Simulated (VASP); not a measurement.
A run of VASP 6.6.1 is set up as follows.

INCAR

```
SYSTEM = MgTiCO
PREC     = Accurate       ! precision mode
ENCUT    = 520            ! plane-wave cutoff, eV
EDIFF    = 1E-7           ! SCF threshold, eV
ISMEAR   = 1              ! smearing method
SIGMA    = 0.1            ! smearing width, eV
LREAL    = .FALSE.        ! projectors in reciprocal space
LASPH    = .TRUE.         ! aspherical terms in the spheres
NELM     = 120            ! most SCF steps
ALGO     = Normal         ! electronic algorithm
ISIF     = 2              ! what is computed and relaxed
LWAVE    = .FALSE.        ! write WAVECAR
LCHARG   = .FALSE.        ! write CHGCAR
LDIPOL   = .TRUE.       
IDIPOL   = 3            
DIPOL    = 0.5 0.5 0.497
GGA      = PS             ! functional
IBRION   = 2              ! ionic algorithm
NSW      = 90             ! ionic steps
EDIFFG   = -0.02          ! ionic threshold
```

The input KPOINTS:

```
regular mesh
0
G
  11 11 1
  0 0 0
```

File POSCAR:

```
MgTiCO
1.0
    2.9754204700      0.0000000000      0.0000000000
    0.0000000000      2.9754204700      0.0000000000
    0.0000000000      0.0000000000     27.0999217200
Mg O Ti C
4 4 4 4
Direct
    0.0000000000      0.0000000000      0.2214028500
    0.5000000000      0.5000000000      0.2990392400
    1.0000000000      1.0000000000      0.3766756300
    0.5000000000      0.5000000000      0.4543120100
    0.5000000000      0.5000000000      0.2214028500
    0.0000000000      1.0000000000      0.2990392400
    0.5000000000      0.5000000000      0.3766756300
    0.0000000000      1.0000000000      0.4543120100
    0.0000000000      0.0000000000      0.5354930600
    0.5000000000      0.5000000000      0.6165277600
    0.0000000000      0.0000000000      0.6975624500
    0.5000000000      0.5000000000      0.7785971500
    0.5000000000      0.5000000000      0.5354930600
    0.0000000000      0.0000000000      0.6165277600
    0.5000000000      0.5000000000      0.6975624500
    0.0000000000      0.0000000000      0.7785971500
```

Potentials or basis: VASP PAW PBE potentials, release 64 (Mg, O, Ti_sv, C).

Launch:

```bash
$ cat potpaw_PBE.64/Mg/POTCAR potpaw_PBE.64/O/POTCAR potpaw_PBE.64/Ti_sv/POTCAR potpaw_PBE.64/C/POTCAR > POTCAR
$ mpirun -np 1 vasp_std > vasp.out
```

What does it give for the energy gained by relaxing?

8.2 meV/atom.

Predict the band gap on the k mesh.

none (metal or under the smearing width).

Final structure:
```
Mg O Ti C
1.0
     2.97542    0.00000    0.00000
     0.00000    2.97542    0.00000
     0.00000    0.00000   27.09992
Mg O Ti C
4 4 4 4
Cartesian
  0.0000 0.0000 6.0166
  1.4877 1.4877 8.0927
  0.0000 0.0000 10.2015
  1.4877 1.4877 12.3101
  1.4877 1.4877 5.9683
  0.0000 0.0000 8.1012
  1.4877 1.4877 10.1997
  0.0000 0.0000 12.3076
  0.0000 0.0000 14.5763
  1.4877 1.4877 16.7349
  0.0000 0.0000 18.8826
  1.4877 1.4877 20.9979
  1.4877 1.4877 14.5529
  0.0000 0.0000 16.7303
  1.4877 1.4877 18.9063
  0.0000 0.0000 21.1155
```

Caveat: semilocal functionals often make such compounds metallic where correlation or magnetic order opens a gap, which also shifts bond lengths.

Time and hardware: the PBEsol relaxation behind this (16 atoms in its input) took 85 min on one MPI rank of Intel Xeon Platinum 8375C (Ice Lake). The host was shared, so the time is rough.
